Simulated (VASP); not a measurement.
# Germanene and its bilayer, part 4 of 5

What are the lattice, gap and band positions of germanene, and what does a second sheet change?

VASP 6.6.1, plane waves and PAW; the level of theory is named at each step.

So far. Step 11 (A rigid stacking): Energy at zero smearing: -17.01302 eV.

## Step 12: A rigid stacking

Level of this step: PBE with D3(BJ); plane waves and PAW (Ge) (VASP).

INCAR reads:

```
SYSTEM = Ge
PREC = Normal
ENCUT = 350
EDIFF = 1E-05
NELM = 120
ISMEAR = 0
SIGMA = 0.03
LREAL = .FALSE.
ALGO = Fast
GGA = PE
IVDW = 12
NBANDS = 14
LORBIT = 11
LWAVE = .FALSE.
LCHARG = .FALSE.
KPAR = 4
IDIPOL = 3
LDIPOL = .TRUE.
DIPOL = 0.5 0.5 0.5
```

POSCAR reads:

```
Ge
1.0
    4.0367434961      0.0000000000      0.0000000000
   -2.0183717481      3.4959224162      0.0000000000
    0.0000000000      0.0000000000     21.4961784408
Ge
4
Direct
    0.3333333300      0.6666666700      0.3954191200
    0.6666666700      0.3333333300      0.4278941600
    0.0000000000      1.0000000000      0.5721058400
    0.6666666700      0.3333333300      0.6045808800
```

KPOINTS reads:

```
Automatic mesh
0
Gamma
9 9 1
0 0 0
```

PAW data sets: Ge (PBE family, release 64).

Run with:

```bash
$ mpirun -np 4 vasp_std
```

What it wrote:

```text
[... set-up lines as in an earlier step ...]
 entering main loop
       N       E                     dE             d eps       ncg     rms          rms(c)
DAV:   1     0.694957023871E+02    0.69496E+02   -0.37084E+03   336   0.571E+02
DAV:   2    -0.924190753148E+01   -0.78738E+02   -0.74186E+02   532   0.114E+02
DAV:   3    -0.162603706434E+02   -0.70185E+01   -0.69166E+01   420   0.394E+01
DAV:   4    -0.164221304284E+02   -0.16176E+00   -0.16122E+00   464   0.718E+00
[...]
RMM:  14    -0.161659187189E+02   -0.11724E-03   -0.28840E-05   354   0.199E-02    0.268E-03
RMM:  15    -0.161659697909E+02   -0.51072E-04   -0.93223E-06   331   0.111E-02    0.133E-03
RMM:  16    -0.161659755245E+02   -0.57336E-05   -0.34983E-06   272   0.637E-03
   1 F= -.17067033E+02 E0= -.17067033E+02  d E =-.569183E-06
```

Elapsed: 6 s, on 4 MPI ranks of Intel Xeon Platinum 8259CL at 2.50GHz (Skylake/Cascade Lake), shared host; peak memory 0.72 GiB.

OUTCAR, selected parts (step 12):

```text
 Edisp (eV)   -0.90106

  Total       0.08124     0.08124    -0.75405    -0.00000     0.00000     0.00000
  in kB       0.42908     0.42908    -3.98252    -0.00000     0.00000     0.00000
  external pressure =       -1.04 kB  Pullay stress =        0.00 kB

 POSITION                                       TOTAL-FORCE (eV/Angst)
 -----------------------------------------------------------------------------------
     -0.00000      2.33061      8.50000        -0.000000      0.000000     -0.109405
      2.01837      1.16531      9.19809        -0.000000     -0.000000      0.374122
      0.00000      0.00000     12.29809         0.000000      0.000000     -0.270503
      2.01837      1.16531     12.99618         0.000000      0.000000      0.005786
 -----------------------------------------------------------------------------------
    total drift:                               -0.000002      0.000001      0.000069

  FREE ENERGIE OF THE ION-ELECTRON SYSTEM (eV)
  ---------------------------------------------------
  free  energy   TOTEN  =       -17.0670334871 eV

  energy  without entropy=      -17.0670329179  energy(sigma->0) =      -17.06703320

[... 2 parts as in an earlier step ...]

[... 1 further part left out ...]
[key lines of the parts left out:]
E-fermi :  -2.2034
```

Energy at zero smearing: -17.06703 eV.

## Step 13: Relaxing the bilayer

The lowest stacking relaxes at the monolayer's lattice.

Edit INCAR of step 12 so:

```diff
@@ -3,3 +3,3 @@
 ENCUT = 350
-EDIFF = 1E-05
+EDIFF = 1E-06
 NELM = 120
@@ -16,2 +16,8 @@
 KPAR = 4
+IBRION = 2
+NSW = 50
+ISIF = 2
+EDIFFG = -0.015
+POTIM = 0.4
+MAXMIX = 40
 IDIPOL = 3
```

Edit POSCAR of step 12 so:

```diff
@@ -10,3 +10,3 @@
     0.6666666700      0.3333333300      0.4278941600
-    0.0000000000      1.0000000000      0.5721058400
-    0.6666666700      0.3333333300      0.6045808800
+    0.6666666700      0.3333333300      0.5721058400
+    0.0000000000      1.0000000000      0.6045808800
```

KPOINTS is that of step 12.

Run with:

```bash
$ mpirun -np 4 vasp_std
```

What it wrote:

```text
[... set-up lines as in an earlier step ...]
 entering main loop
       N       E                     dE             d eps       ncg     rms          rms(c)
[... 5 cycles as in an earlier step ...]
RMM:   6    -0.164496705272E+02    0.15807E+00   -0.79185E-02   336   0.133E+00    0.231E+00
RMM:   7    -0.163591371120E+02    0.90533E-01   -0.22082E-01   336   0.227E+00    0.212E-01
RMM:   8    -0.163589783644E+02    0.15875E-03   -0.15222E-02   336   0.745E-01    0.589E-02
RMM:   9    -0.163586507650E+02    0.32760E-03   -0.42820E-03   349   0.344E-01    0.443E-02
RMM:  10    -0.163587419007E+02   -0.91136E-04   -0.16437E-03   350   0.165E-01    0.289E-02
RMM:  11    -0.163590871218E+02   -0.34522E-03   -0.43607E-04   337   0.888E-02    0.147E-02
RMM:  12    -0.163596497026E+02   -0.56258E-03   -0.27453E-04   336   0.679E-02    0.827E-03
RMM:  13    -0.163598735851E+02   -0.22388E-03   -0.63078E-05   340   0.341E-02    0.296E-03
RMM:  14    -0.163599163805E+02   -0.42795E-04   -0.14105E-05   314   0.167E-02    0.314E-03
RMM:  15    -0.163599525567E+02   -0.36176E-04   -0.72818E-06   273   0.989E-03    0.939E-04
RMM:  16    -0.163599594168E+02   -0.68601E-05   -0.19668E-06   253   0.477E-03    0.708E-04
RMM:  17    -0.163599720596E+02   -0.12643E-04   -0.80632E-07   234   0.301E-03    0.423E-04
RMM:  18    -0.163599850425E+02   -0.12983E-04   -0.82441E-07   214   0.281E-03    0.350E-04
RMM:  19    -0.163599893261E+02   -0.42836E-05   -0.39626E-07   170   0.176E-03    0.151E-04
RMM:  20    -0.163599900558E+02   -0.72968E-06   -0.83815E-08   144   0.132E-03
   1 F= -.17240223E+02 E0= -.17239805E+02  d E =-.172402E+02
 curvature:   0.00 expect dE= 0.000E+00 dE for cont linesearch  0.000E+00
 trial: gam= 0.00000 g(F)=  0.183E-01 g(S)=  0.000E+00 ort = 0.000E+00 (trialstep = 0.100E+01)
 search vector abs. value=  0.183E-01
 bond charge predicted
       N       E                     dE             d eps       ncg     rms          rms(c)
DAV:   1    -0.163778616891E+02   -0.17872E-01   -0.15277E-01   420   0.212E+00    0.839E-02
RMM:   2    -0.163784052213E+02   -0.54353E-03   -0.86849E-03   336   0.478E-01    0.576E-02
RMM:   3    -0.163785960944E+02   -0.19087E-03   -0.12859E-03   339   0.198E-01    0.191E-02
RMM:   4    -0.163786360781E+02   -0.39984E-04   -0.26286E-04   347   0.879E-02    0.746E-03
RMM:   5    -0.163786436388E+02   -0.75606E-05   -0.46846E-05   354   0.368E-02    0.230E-03
RMM:   6    -0.163786496753E+02   -0.60365E-05   -0.63034E-06   303   0.142E-02    0.108E-03
RMM:   7    -0.163786519549E+02   -0.22797E-05   -0.14099E-06   248   0.670E-03    0.872E-04
RMM:   8    -0.163786519539E+02    0.98942E-09   -0.33281E-07   216   0.323E-03
   2 F= -.17256300E+02 E0= -.17255882E+02  d E =-.160772E-01
[... from here on, the cycles between the ionic steps are left out ...]
   3 F= -.17275712E+02 E0= -.17275144E+02  d E =-.354896E-01
   4 F= -.17276357E+02 E0= -.17275930E+02  d E =-.361347E-01
   5 F= -.17276503E+02 E0= -.17276362E+02  d E =-.362800E-01
   6 F= -.17282503E+02 E0= -.17282331E+02  d E =-.600063E-02
   7 F= -.17298662E+02 E0= -.17298389E+02  d E =-.221593E-01
   8 F= -.17326381E+02 E0= -.17325915E+02  d E =-.498782E-01
   9 F= -.17278634E+02 E0= -.17277938E+02  d E =-.213148E-02
  10 F= -.17332474E+02 E0= -.17331954E+02  d E =-.559717E-01
  11 F= -.17333857E+02 E0= -.17333306E+02  d E =-.573541E-01
  12 F= -.17333951E+02 E0= -.17333407E+02  d E =-.574489E-01
  13 F= -.17328837E+02 E0= -.17328836E+02  d E =0.511477E-02
  14 F= -.17335781E+02 E0= -.17335575E+02  d E =-.183001E-02
 curvature:  -1.95 expect dE=-0.708E-03 dE for cont linesearch -0.490E-06
 trial: gam=-0.13669 g(F)=  0.364E-03 g(S)=  0.000E+00 ort = 0.297E-04 (trialstep = 0.536E+01)
 search vector abs. value=  0.421E-03
 bond charge predicted
       N       E                     dE             d eps       ncg     rms          rms(c)
DAV:   1    -0.164814358944E+02   -0.27605E-02   -0.10465E-01   342   0.170E+00    0.679E-02
RMM:   2    -0.164819294739E+02   -0.49358E-03   -0.60361E-03   336   0.394E-01    0.933E-03
RMM:   3    -0.164820352766E+02   -0.10580E-03   -0.81716E-04   339   0.159E-01    0.102E-02
RMM:   4    -0.164820565936E+02   -0.21317E-04   -0.18165E-04   351   0.704E-02    0.542E-03
RMM:   5    -0.164820594907E+02   -0.28971E-05   -0.27411E-05   353   0.288E-02    0.414E-03
RMM:   6    -0.164820582027E+02    0.12880E-05   -0.47241E-06   288   0.109E-02    0.456E-03
RMM:   7    -0.164820615838E+02   -0.33811E-05   -0.14799E-06   250   0.600E-03    0.650E-03
RMM:   8    -0.164820625413E+02   -0.95750E-06   -0.57724E-07   229   0.367E-03
  15 F= -.17336836E+02 E0= -.17336802E+02  d E =-.105470E-02
 trial-energy change:   -0.001055  1 .order   -0.001032   -0.001928   -0.000135
 step:   5.7372(harm=  5.7680)  dis= 0.01617  next Energy=   -17.336841 (dE=-0.106E-02)
 reached required accuracy - stopping structural energy minimisation
```

The job ended after 52 s (4 MPI ranks; peak memory 0.79 GiB).

OUTCAR, selected parts (step 13):

```text
   NELECT =      16.0000    total number of electrons

 Edisp (eV)   -0.85711

 E-fermi :  -2.2578

 k-point     1 :       0.0000    0.0000    0.0000
  band No.  band energies     occupation
    ...
      2     -12.9514      2.00000
      3      -7.4455      2.00000
      4      -4.4208      2.00000
      5      -2.7668      2.00000
      6      -2.7668      2.00000
      7      -2.2100      0.02433
      8      -2.2100      0.02433
      9      -1.6017      0.00000
     10      -1.1417      0.00000
     11      -0.5267      0.00000
    ...

 Edisp (eV)   -0.85477

  Total       0.02175     0.02175     0.02505    -0.00000     0.00000    -0.00000
  in kB       0.11485     0.11485     0.13229    -0.00000     0.00000    -0.00000
  external pressure =        0.12 kB  Pullay stress =        0.00 kB

 POSITION                                       TOTAL-FORCE (eV/Angst)
 -----------------------------------------------------------------------------------
     -0.00000      2.33061      8.64680        -0.000000      0.000000     -0.002446
      2.01837      1.16531      9.43275         0.000000      0.000000     -0.013437
      2.01837      1.16531     12.06343        -0.000000     -0.000000      0.013437
     -0.00000      0.00000     12.84938         0.000000     -0.000000      0.002446
 -----------------------------------------------------------------------------------
    total drift:                               -0.000002      0.000001      0.000001

  FREE ENERGIE OF THE ION-ELECTRON SYSTEM (eV)
  ---------------------------------------------------
  free  energy   TOTEN  =       -17.3368361644 eV

  energy  without entropy=      -17.3367669884  energy(sigma->0) =      -17.33680158

 vacuum level on the upper side and lower side of the slab         2.283         2.283

[... 8 parts as in an earlier step ...]

[... 11 further parts left out ...]
```

Step by step:

| step | energy less that of the first step (eV) | largest force (eV/Å) |
| --- | --- | --- |
| 1 | 0.0000 | 0.4751 |
| 2 | -0.0161 | 0.3697 |
| 3 | -0.0355 | 0.1732 |
| 4 | -0.0361 | 0.1875 |
| 5 | -0.0363 | 0.2184 |
| 6 | -0.0423 | 0.1962 |
| 7 | -0.0584 | 0.1361 |
| 8 | -0.0862 | 0.1655 |
| 9 | -0.0384 | 0.3620 |
| 10 | -0.0923 | 0.1442 |
| 11 | -0.0936 | 0.0963 |
| 12 | -0.0937 | 0.1098 |
| 13 | -0.0886 | 0.2463 |
| 14 | -0.0956 | 0.0664 |
| 15 | -0.0966 | 0.0134 |

The atoms that moved most (Å):

| atom | dx | dy | dz | length |
| --- | --- | --- | --- | --- |
| Ge2 | 0.000 | 0.000 | 0.235 | 0.235 |
| Ge3 | 0.000 | 0.000 | -0.235 | 0.235 |
| Ge4 | 0.000 | 0.000 | -0.147 | 0.147 |
| Ge1 | 0.000 | 0.000 | 0.147 | 0.147 |

The relaxed structure:

```xyz
4
Lattice="4.0367 0.0000 0.0000 -2.0184 3.4959 0.0000 0.0000 0.0000 21.4962" Properties=species:S:1:pos:R:3
Ge    0.0000    2.3306    8.6468
Ge    2.0184    1.1653    9.4328
Ge    2.0184    1.1653   12.0634
Ge   -2.0184    3.4959   12.8494
```

Numbers from this step:

| Property | Result |
| --- | --- |
| electronic cycles | 144 |
| free energy (TOTEN) | -17.34 eV |
| Fermi energy | -2.258 eV |
| metallic | yes |
| dipole moment | 0, 0, 0 e·Å |

The run ended after 15 ionic steps, 0.097 eV below its first step, once the forces on the free atoms met EDIFFG = -0.015.

[end of part 4 of 5]

[Lines on the potential files, build, host, timing and source positions are cut from VASP's logs without a mark.]

[Logs are printed without paths, hosts, clocks, repeated set-up lines and the standing remarks that a program may print on its own settings, such as how far it seeks lower states.]

[Hosts, paths, dates, database ids (printed as entryN), source tags and the programs' standing remarks are cut or masked in the printed files.]

[Runs that stopped without an error message from VASP are left out.]

[In band tables of VASP the shares of atoms and orbitals are scaled to a sum of 1 inside the atoms' spheres.]
